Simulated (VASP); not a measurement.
Calculation: RPBE GGA, VASP's PBE PAW potentials (set 64) (plane waves; VASP).

A VASP calculation is set up with these files.

**POSCAR**
```
As
13.7613460
  0.4999999819  -0.1326427407   0.0741787872
  0.4999999819   0.1326427407   0.0741787872
  0.4322435129   0.0000000000   0.2937040703
As
2
Cart
  0.2871006384   0.0000000000   0.0886135510
  1.1451428382   0.0000000000   0.3534480937
```

**KPOINTS**
```
k-points along high-symmetry lines
12
Line-mode
Reciprocal
  0.000000   0.000000   0.000000 ! GAMMA
  0.500000   0.500000   0.500000 ! T

  0.500000   0.500000   0.500000 ! T
  0.769824   0.230176   0.500000 ! H_2

  0.500000  -0.230176   0.230176 ! H_0
  0.500000   0.000000   0.000000 ! L

  0.500000   0.000000   0.000000 ! L
  0.000000   0.000000   0.000000 ! GAMMA

  0.000000   0.000000   0.000000 ! GAMMA
  0.365088  -0.365088  -0.000000 ! S_0

  0.634912  -0.000000   0.365088 ! S_2
  0.500000  -0.000000   0.500000 ! F

  0.500000  -0.000000   0.500000 ! F
  0.000000   0.000000   0.000000 ! GAMMA
```

**INCAR**
```
! general
SYSTEM  = As
PREC    = Accurate
ENCUT   = 520
LREAL   = .FALSE.
LASPH   = .TRUE.
ICHARG  = 11

! electronic loop
EDIFF   = 1E-7
NELM    = 100
ALGO    = Normal
LMAXMIX = 4

! smearing
ISMEAR  = 0
SIGMA   = 0.05

! functional
GGA     = RP

! output
LWAVE   = .FALSE.
LCHARG  = .FALSE.
LORBIT  = 11
```

POTCAR, in this order: As (PBE.64 set). Program: vasp_std. Read from the step before: CHGCAR.

The resulting files:

**OSZICAR**
```
       N       E                     dE             d eps       ncg     rms          rms(c)
DAV:   1     0.418719219496E+02    0.41872E+02   -0.37996E+03  1512   0.836E+02
DAV:   2    -0.454294414102E+01   -0.46415E+02   -0.44914E+02  2331   0.117E+02
DAV:   3    -0.680563963183E+01   -0.22627E+01   -0.22582E+01  1878   0.330E+01
DAV:   4    -0.682493194441E+01   -0.19292E-01   -0.19289E-01  1903   0.342E+00
DAV:   5    -0.682504885276E+01   -0.11691E-03   -0.11691E-03  1820   0.234E-01
DAV:   6    -0.682505005879E+01   -0.12060E-05   -0.12060E-05  2038   0.196E-02
DAV:   7    -0.682505007343E+01   -0.14641E-07   -0.14623E-07  1839   0.144E-03
   1 F= -.68250501E+01 E0= -.68250501E+01  d E =-.447118E-16
```

File OUTCAR:
```
 val. band max:       -0.0235877326   @ k =   0.5000   0.5000   0.5000

 cond. band min:       1.6102598830   @ k =   0.3182   0.0000   0.0000



 k-point     1 :       0.0000    0.0000    0.0000
  band No.  band energies     occupation
      1     -13.1878      2.00000
      2      -7.0028      2.00000
      3      -0.5626      2.00000
      4      -0.0240      2.00000
      5      -0.0240      2.00000
      6       2.0014      0.00000
      7       3.4521      0.00000
      8       3.4521      0.00000
      9       6.1062      0.00000

 k-point     2 :       0.0455    0.0455    0.0455
  band No.  band energies     occupation
      1     -13.1878      2.00000
      2      -7.0036      2.00000
      3      -0.5558      2.00000
      4      -0.0240      2.00000
      5      -0.0240      2.00000
      6       1.9976      0.00000
      7       3.4520      0.00000
      8       3.4520      0.00000
      9       6.0814      0.00000

 k-point     3 :       0.0909    0.0909    0.0909
  band No.  band energies     occupation
      1     -13.1877      2.00000
      2      -7.0058      2.00000
      3      -0.5358      2.00000
      4      -0.0240      2.00000
      5      -0.0240      2.00000
      6       1.9862      0.00000
      7       3.4517      0.00000
      8       3.4517      0.00000
      9       6.0111      0.00000

 k-point     4 :       0.1364    0.1364    0.1364
  band No.  band energies     occupation
      1     -13.1875      2.00000
      2      -7.0092      2.00000
      3      -0.5036      2.00000
      4      -0.0240      2.00000
      5      -0.0240      2.00000
      6       1.9676      0.00000
      7       3.4512      0.00000
      8       3.4512      0.00000
      9       5.9066      0.00000

 k-point     5 :       0.1818    0.1818    0.1818
  band No.  band energies     occupation
      1     -13.1872      2.00000
      2      -7.0136      2.00000
      3      -0.4610      2.00000
      4      -0.0239      2.00000
...
```

The density is held fixed in this step, so its total energy and stress have no physical meaning.

The compound is As in the a7 structure. It was relaxed first, which changed the volume by +84 %: RPBE lacks dispersion forces, and the layers drifted apart while the bonds within them stayed whole. The gap seen here is therefore that of nearly separate layers, not of real grey arsenic, which is a semimetal.
